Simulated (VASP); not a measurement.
# C (Diamond): VASP by hand and through ASE

Do runs on C (Diamond) driven from ASE scripts give what the hand-typed input gives? All runs use LDA. The start is a cell from a database of measured crystal structures.

Calculated with VASP 6.6.1; LDA; plane waves and PAW (C).

This is a report of a sequence of runs, with most program output left out.

### Step 1. Starting point

It takes space group Fd-3m (No. 227, cubic). Conventional cell: a = 3.567 Å, b = 3.567 Å, c = 3.567 Å, α = 90.00°, β = 90.00°, γ = 90.00°. Nearest to C lie 4 C at 1.54 Å.

Coordinates:

```xyz
2
Lattice="0.0000 1.7834 1.7834 1.7834 0.0000 1.7834 1.7834 1.7834 0.0000" Properties=species:S:1:pos:R:3 pbc="T T T"
C     0.0000    0.0000    0.0000
C     0.8917    0.8917    0.8917
```

### Step 2. Reference run

A single point writes out density, ELF and potential. LDA, the lowest rung, knows the local density alone.

INCAR reads:

```
SYSTEM = C
PREC = Accurate
ENCUT = 520
EDIFF = 1E-06
NELM = 100
ISMEAR = -1
SIGMA = 0.05
LREAL = .FALSE.
ALGO = Normal
GGA = CA
NBANDS = 10
LORBIT = 11
LWAVE = .FALSE.
LCHARG = .TRUE.
ISIF = 2
LELF = .TRUE.
LVHAR = .TRUE.
```

POSCAR reads:

```
C
1.0
    0.0000000000      1.7833700000      1.7833700000
    1.7833700000      0.0000000000      1.7833700000
    1.7833700000      1.7833700000      0.0000000000
C
2
Direct
    0.0000000000      0.0000000000      0.0000000000
    0.2500000000      0.2500000000      0.2500000000
```

KPOINTS reads:

```
Automatic mesh
0
Gamma
11 11 11
0 0 0
```

The projector-augmented-wave data sets are C (LDA family, release 64).

Command:

```sh
mpirun -np 2 vasp_std
```

Run time: 3.4 s. Hardware: 2 MPI ranks of Intel Xeon 6975P-C (Granite Rapids), shared host; peak memory 0.19 GiB; 5.7 s of CPU time.

The gap is read on the k-mesh alone, so it is an upper bound where the band edges lie off the mesh. At this level the cell is under a tension of 11.6 GPa, so at these settings it is away from equilibrium.

This step gave:

| Quantity | Value |
| --- | --- |
| SCF cycles | 11 |
| electrons | 8 |
| bands | 10 |
| irreducible k-points | 56 |
| symmetry operations | 48 |
| free energy (TOTEN) | -20.24 eV |
| Fermi energy | 10.62 eV |
| pressure | -11.63 GPa |
| metallic | no |
| valence top at k | 0, 0, 0 |
| conduction bottom at k | 0.3636, 0.3636, 0 |
| least direct gap at k | 0, 0, 0 |
| gap on the k-mesh | 4.096 eV |
| least direct gap on the k-mesh | 5.542 eV |

Valence density in the ac plane of a cell with a along [110], b along [-110] and c along [001] of the cube at fractional y = 0.000, with atoms of C within 0.2 Å of it. It is the smooth field of the valence electrons, not physical close to the nuclei.

Ten even steps from '_' (0.1 e/Å³) to '@' (1.8 e/Å³), each cell a mean:
```
__..--++==::____..--++==::__
..--**@@%%==....--**@@%%==..
++**@@@@@@%%++++**@@@@@@%%++
@@@@##**##%%@@@@@@##**##%%@@
@@%%==::::**@@@@%%==::::**@@
##==..____::**##==..____::**
::..________::::..________::
____________________________
____......________......____
```
Columns run along a (5.0 Å), rows up along c (3.6 Å), edges of the conventional cell, whose origin can differ from the input's. Atoms in or near the plane, at fractional coordinates: C at (0.00, 0.50), C at (0.50, 0.50), C at (0.25, 0.75), C at (0.75, 0.75).

Electrostatic potential energy in the ac plane of a cell with a along [110], b along [-110] and c along [001] of the cube at fractional y = 0.000, with atoms of C within 0.2 Å of it. With pseudopotentials it is smooth inside the atoms' cores, unlike the true potential.

Ten even steps from '0' (-43 eV) to '9' (0 eV), each cell a mean:
```
99745899974589
98110599811059
67110576711057
02634500263450
30898403089840
15999721599972
89999988999998
99999999999999
99999999999999
```
Columns run along a (5.0 Å; values clipped at the 3rd and 97th percentile), rows up along c (3.6 Å), edges of the conventional cell, whose origin can differ from the input's. Atoms in or near the plane, at fractional coordinates: C at (0.00, 0.50), C at (0.50, 0.50), C at (0.25, 0.75), C at (0.75, 0.75).

ELF in the ac plane of a cell with a along [110], b along [-110] and c along [001] of the cube at fractional y = 0.000, with atoms of C within 0.2 Å of it. It is the smooth field of the valence electrons, not physical close to the nuclei.

Ten even steps from '0' (0.03) to '9' (0.89), each cell a mean:
```
02565310256531
35523543552354
79725987972598
48978964897896
15645721564572
55301455530145
53000245300024
10000001000000
00132100013210
```
Columns run along a (5.0 Å), rows up along c (3.6 Å), edges of the conventional cell, whose origin can differ from the input's. Atoms in or near the plane, at fractional coordinates: C at (0.00, 0.50), C at (0.50, 0.50), C at (0.25, 0.75), C at (0.75, 0.75).

The pressure is -11.63 GPa and the largest force 0.000 eV/Å, so the cell is not at a minimum at these settings.

### Step 3. A single point (LDA, through ASE)

The single point through ASE, with the structure read from a POSCAR.

run.py reads:

```python
import numpy as np
from ase.calculators.vasp import Vasp
from ase.io import read
from ase.dft.bandgap import bandgap

atoms = read('structure.vasp')

calc = Vasp(
    xc='lda',
    pp='LDA',
    prec='Accurate',
    encut=520,
    ediff=1e-06,
    nelm=100,
    ismear=-1,
    sigma=0.05,
    lreal=False,
    algo='Normal',
    nbands=10,
    lorbit=11,
    lwave=False,
    lcharg=False,
    kpar=2,
    isif=2,
    pp_version='64',
    setups={'C': ''},
    kpts=(11, 11, 11),
    gamma=True,
    txt='vasp.out',
)
atoms.calc = calc

print("energy (eV):", round(atoms.get_potential_energy(), 6))
print("Fermi level (eV):", round(calc.get_fermi_level(), 4))
print("forces (eV/A):")
print(np.round(atoms.get_forces(), 4))
print("stress (GPa, Voigt, tension positive):", np.round(atoms.get_stress() * 160.21766, 3))
gap, p1, p2 = bandgap(calc, direct=False)
print("gap on the mesh (eV):", round(gap, 4))
```

structure.vasp reads:

```
C
1.0
    0.0000000000      1.7833700000      1.7833700000
    1.7833700000      0.0000000000      1.7833700000
    1.7833700000      1.7833700000      0.0000000000
C
2
Direct
    0.0000000000      0.0000000000      0.0000000000
    0.2500000000      0.2500000000      0.2500000000
```

Command:

```sh
export ASE_VASP_COMMAND="mpirun -np 2 vasp_std"
python run.py
```

Wall time 4.2 s (2 MPI ranks); peak memory 0.2 GiB; 5.9 s of CPU time.

The energy equals that of the run typed by hand within 0.01 meV an atom.

### Step 4. Total energy, forces and stress (LDA, through ASE)

System of this step: C (Diamond). Symmetry: Fd-3m, No. 227, cubic system. The conventional cell has a = 3.567 Å, b = 3.567 Å, c = 3.567 Å, α = 90.00°, β = 90.00°, γ = 90.00°. Nearest to C lie 4 C at 1.54 Å.

The single point through ASE, with the structure read from a CIF with its space group. The file expands to the conventional cell of 8 atoms, on a 6×6×6 mesh.

run.py, as its differences from that of step 3:

```diff
@@ -5,3 +5,3 @@
 
-atoms = read('structure.vasp')
+atoms = read('C.cif')
 
@@ -18,3 +18,3 @@
     algo='Normal',
-    nbands=10,
+    nbands=24,
     lorbit=11,
@@ -26,3 +26,3 @@
     setups={'C': ''},
-    kpts=(11, 11, 11),
+    kpts=(6, 6, 6),
     gamma=True,
```

C.cif reads:

```cif
data_C
_cell_length_a 3.56674000
_cell_length_b 3.56674000
_cell_length_c 3.56674000
_cell_angle_alpha 90.00000000
_cell_angle_beta 90.00000000
_cell_angle_gamma 90.00000000
_space_group_name_H-M_alt 'Fd-3m'
_space_group_name_Hall 'F 4d 2 3 -1d'
_space_group_IT_number 227
loop_
_space_group_symop_operation_xyz
'x,y,z'
'-y+1/4,x+1/4,z+1/4'
'-x,-y+1/2,z+1/2'
'y+3/4,-x+1/4,z+3/4'
'x,-y,-z'
'-y+1/4,-x+3/4,-z+3/4'
'-x,y+1/2,-z+1/2'
'y+3/4,x+3/4,-z+1/4'
'z,x,y'
'z+1/4,-y+1/4,x+1/4'
'z+1/2,-x,-y+1/2'
'z+3/4,y+3/4,-x+1/4'
'-z,x,-y'
'-z+3/4,-y+1/4,-x+3/4'
'-z+1/2,-x,y+1/2'
'-z+1/4,y+3/4,x+3/4'
'y,z,x'
'x+1/4,z+1/4,-y+1/4'
'-y+1/2,z+1/2,-x'
'-x+1/4,z+3/4,y+3/4'
'-y,-z,x'
'-x+3/4,-z+3/4,-y+1/4'
'y+1/2,-z+1/2,-x'
'x+3/4,-z+1/4,y+3/4'
'-x+1/4,-y+1/4,-z+1/4'
'y,-x,-z'
'x+1/4,y+3/4,-z+3/4'
'-y+1/2,x,-z+1/2'
'-x+1/4,y+1/4,z+1/4'
'y,x+1/2,z+1/2'
'x+1/4,-y+3/4,z+3/4'
'-y+1/2,-x+1/2,z'
'-z+1/4,-x+1/4,-y+1/4'
'-z,y,-x'
'-z+3/4,x+1/4,y+3/4'
'-z+1/2,-y+1/2,x'
'z+1/4,-x+1/4,y+1/4'
'z+1/2,y,x+1/2'
'z+3/4,x+1/4,-y+3/4'
'z,-y+1/2,-x+1/2'
'-y+1/4,-z+1/4,-x+1/4'
'-x,-z,y'
'y+3/4,-z+3/4,x+1/4'
'x,-z+1/2,-y+1/2'
'y+1/4,z+1/4,-x+1/4'
'x+1/2,z+1/2,y'
'-y+3/4,z+3/4,x+1/4'
'-x+1/2,z,-y+1/2'
'x,y+1/2,z+1/2'
'-y+1/4,x+3/4,z+3/4'
'-x,-y,z'
'y+3/4,-x+3/4,z+1/4'
'x,-y+1/2,-z+1/2'
'-y+1/4,-x+1/4,-z+1/4'
'-x,y,-z'
'y+3/4,x+1/4,-z+3/4'
'z,x+1/2,y+1/2'
'z+1/4,-y+3/4,x+3/4'
'z+1/2,-x+1/2,-y'
'z+3/4,y+1/4,-x+3/4'
'-z,x+1/2,-y+1/2'
'-z+3/4,-y+3/4,-x+1/4'
'-z+1/2,-x+1/2,y'
'-z+1/4,y+1/4,x+1/4'
'y,z+1/2,x+1/2'
'x+1/4,z+3/4,-y+3/4'
'-y+1/2,z,-x+1/2'
'-x+1/4,z+1/4,y+1/4'
'-y,-z+1/2,x+1/2'
'-x+3/4,-z+1/4,-y+3/4'
'y+1/2,-z,-x+1/2'
'x+3/4,-z+3/4,y+1/4'
'-x+1/4,-y+3/4,-z+3/4'
'y,-x+1/2,-z+1/2'
'x+1/4,y+1/4,-z+1/4'
'-y+1/2,x+1/2,-z'
'-x+1/4,y+3/4,z+3/4'
'y,x,z'
'x+1/4,-y+1/4,z+1/4'
'-y+1/2,-x,z+1/2'
'-z+1/4,-x+3/4,-y+3/4'
'-z,y+1/2,-x+1/2'
'-z+3/4,x+3/4,y+1/4'
'-z+1/2,-y,x+1/2'
'z+1/4,-x+3/4,y+3/4'
'z+1/2,y+1/2,x'
'z+3/4,x+3/4,-y+1/4'
'z,-y,-x'
'-y+1/4,-z+3/4,-x+3/4'
'-x,-z+1/2,y+1/2'
'y+3/4,-z+1/4,x+3/4'
'x,-z,-y'
'y+1/4,z+3/4,-x+3/4'
'x+1/2,z,y+1/2'
'-y+3/4,z+1/4,x+3/4'
'-x+1/2,z+1/2,-y'
'x+1/2,y,z+1/2'
'-y+3/4,x+1/4,z+3/4'
'-x+1/2,-y+1/2,z'
'y+1/4,-x+1/4,z+1/4'
'x+1/2,-y,-z+1/2'
'-y+3/4,-x+3/4,-z+1/4'
'-x+1/2,y+1/2,-z'
'y+1/4,x+3/4,-z+3/4'
'z+1/2,x,y+1/2'
'z+3/4,-y+1/4,x+3/4'
'z,-x,-y'
'z+1/4,y+3/4,-x+3/4'
'-z+1/2,x,-y+1/2'
'-z+1/4,-y+1/4,-x+1/4'
'-z,-x,y'
'-z+3/4,y+3/4,x+1/4'
'y+1/2,z,x+1/2'
'x+3/4,z+1/4,-y+3/4'
'-y,z+1/2,-x+1/2'
'-x+3/4,z+3/4,y+1/4'
'-y+1/2,-z,x+1/2'
'-x+1/4,-z+3/4,-y+3/4'
'y,-z+1/2,-x+1/2'
'x+1/4,-z+1/4,y+1/4'
'-x+3/4,-y+1/4,-z+3/4'
'y+1/2,-x,-z+1/2'
'x+3/4,y+3/4,-z+1/4'
'-y,x,-z'
'-x+3/4,y+1/4,z+3/4'
'y+1/2,x+1/2,z'
'x+3/4,-y+3/4,z+1/4'
'-y,-x+1/2,z+1/2'
'-z+3/4,-x+1/4,-y+3/4'
'-z+1/2,y,-x+1/2'
'-z+1/4,x+1/4,y+1/4'
'-z,-y+1/2,x+1/2'
'z+3/4,-x+1/4,y+3/4'
'z,y,x'
'z+1/4,x+1/4,-y+1/4'
'z+1/2,-y+1/2,-x'
'-y+3/4,-z+1/4,-x+3/4'
'-x+1/2,-z,y+1/2'
'y+1/4,-z+3/4,x+3/4'
'x+1/2,-z+1/2,-y'
'y+3/4,z+1/4,-x+3/4'
'x,z+1/2,y+1/2'
'-y+1/4,z+3/4,x+3/4'
'-x,z,-y'
'x+1/2,y+1/2,z'
'-y+3/4,x+3/4,z+1/4'
'-x+1/2,-y,z+1/2'
'y+1/4,-x+3/4,z+3/4'
'x+1/2,-y+1/2,-z'
'-y+3/4,-x+1/4,-z+3/4'
'-x+1/2,y,-z+1/2'
'y+1/4,x+1/4,-z+1/4'
'z+1/2,x+1/2,y'
'z+3/4,-y+3/4,x+1/4'
'z,-x+1/2,-y+1/2'
'z+1/4,y+1/4,-x+1/4'
'-z+1/2,x+1/2,-y'
'-z+1/4,-y+3/4,-x+3/4'
'-z,-x+1/2,y+1/2'
'-z+3/4,y+1/4,x+3/4'
'y+1/2,z+1/2,x'
'x+3/4,z+3/4,-y+1/4'
'-y,z,-x'
'-x+3/4,z+1/4,y+3/4'
'-y+1/2,-z+1/2,x'
'-x+1/4,-z+1/4,-y+1/4'
'y,-z,-x'
'x+1/4,-z+3/4,y+3/4'
'-x+3/4,-y+3/4,-z+1/4'
'y+1/2,-x+1/2,-z'
'x+3/4,y+1/4,-z+3/4'
'-y,x+1/2,-z+1/2'
'-x+3/4,y+3/4,z+1/4'
'y+1/2,x,z+1/2'
'x+3/4,-y+1/4,z+3/4'
'-y,-x,z'
'-z+3/4,-x+3/4,-y+1/4'
'-z+1/2,y+1/2,-x'
'-z+1/4,x+3/4,y+3/4'
'-z,-y,x'
'z+3/4,-x+3/4,y+1/4'
'z,y+1/2,x+1/2'
'z+1/4,x+3/4,-y+3/4'
'z+1/2,-y,-x+1/2'
'-y+3/4,-z+3/4,-x+1/4'
'-x+1/2,-z+1/2,y'
'y+1/4,-z+1/4,x+1/4'
'x+1/2,-z,-y+1/2'
'y+3/4,z+3/4,-x+1/4'
'x,z,y'
'-y+1/4,z+1/4,x+1/4'
'-x,z+1/2,-y+1/2'
loop_
_atom_site_label
_atom_site_type_symbol
_atom_site_symmetry_multiplicity
_atom_site_Wyckoff_symbol
_atom_site_fract_x
_atom_site_fract_y
_atom_site_fract_z
_atom_site_occupancy
C1 C 8 b 0.5000000000 0.0000000000 0.0000000000 1
```

Elapsed: 8.2 s, on 2 MPI ranks; peak memory 0.25 GiB; 14 s of CPU time.

A gap read on the k-mesh alone can miss the band edges.

Numbers from this step:

| Property | Result |
| --- | --- |
| electrons | 32 |
| bands | 24 |
| irreducible k-points | 20 |
| free energy (TOTEN) | -80.9408 eV |
| Fermi energy | 10.78 eV |
| conduction bottom at k | 0.3333, 0, 0 |
| gap on the k-mesh | 4.123 eV |
| least direct gap on the k-mesh | 4.705 eV |

The energy lies +0.01 meV an atom from the run typed by hand, since this cell and mesh sample the zone at other points.

### Step 5. Full relaxation (LDA, through ASE)

System of this step: C (Diamond). The structure is cubic, space group Fd-3m (No. 227). The conventional cell has a = 3.567 Å, b = 3.567 Å, c = 3.567 Å, α = 90.00°, β = 90.00°, γ = 90.00°. Nearest to C lie 4 C at 1.54 Å.

Properties are meant for the cell that this level of theory prefers, so cell and atoms are relaxed first (ISIF = 3) until forces and stress are small; EDIFFG sets the threshold.

run.py reads:

```python
import numpy as np
from ase.calculators.vasp import Vasp
from ase import Atoms

atoms = Atoms(['C', 'C'],
              cell=[[0.0, 1.78337, 1.78337], [1.78337, 0.0, 1.78337], [1.78337, 1.78337, 0.0]],
              scaled_positions=[[0.0, 0.0, 0.0], [0.25, 0.25, 0.25]],
              pbc=True)

calc = Vasp(
    xc='lda',
    pp='LDA',
    prec='Accurate',
    encut=520,
    ediff=1e-06,
    nelm=100,
    ismear=-1,
    sigma=0.05,
    lreal=False,
    algo='Normal',
    nbands=10,
    lorbit=11,
    lwave=False,
    lcharg=False,
    kpar=2,
    ibrion=2,
    nsw=60,
    isif=3,
    ediffg=-0.01,
    pp_version='64',
    setups={'C': ''},
    kpts=(11, 11, 11),
    gamma=True,
    txt='vasp.out',
)
atoms.calc = calc

print("energy (eV):", round(atoms.get_potential_energy(), 6))
print("Fermi level (eV):", round(calc.get_fermi_level(), 4))
print("forces (eV/A):")
print(np.round(atoms.get_forces(), 4))
print("stress (GPa, Voigt, tension positive):", np.round(atoms.get_stress() * 160.21766, 3))
print("cell (A, degrees):", np.round(atoms.cell.cellpar(), 4))
print("volume (A^3):", round(atoms.get_volume(), 4))
print("positions:")
print(np.round(atoms.get_scaled_positions(), 5))
```

The job ended after 5.8 s (2 MPI ranks; peak memory 0.22 GiB).

The run keeps the 48 symmetry operations of its start, so it cannot find a distortion of lower symmetry.

(Continued in part 2 of 2.)

[Lines on the potential files, build, host, timing and source positions are cut from VASP's logs without a mark.]

[Logs are printed without paths, hosts, clocks, repeated set-up lines and the standing remarks that a program may print on its own settings, such as how far it seeks lower states.]

[Hosts, paths, dates, database ids (printed as entryN), source tags and the programs' standing remarks are cut or masked in the printed files.]

[A measured line is paired with the nearest computed mode of its activity, which favours agreement.]

[In band tables of VASP the shares of atoms and orbitals are scaled to a sum of 1 inside the atoms' spheres.]
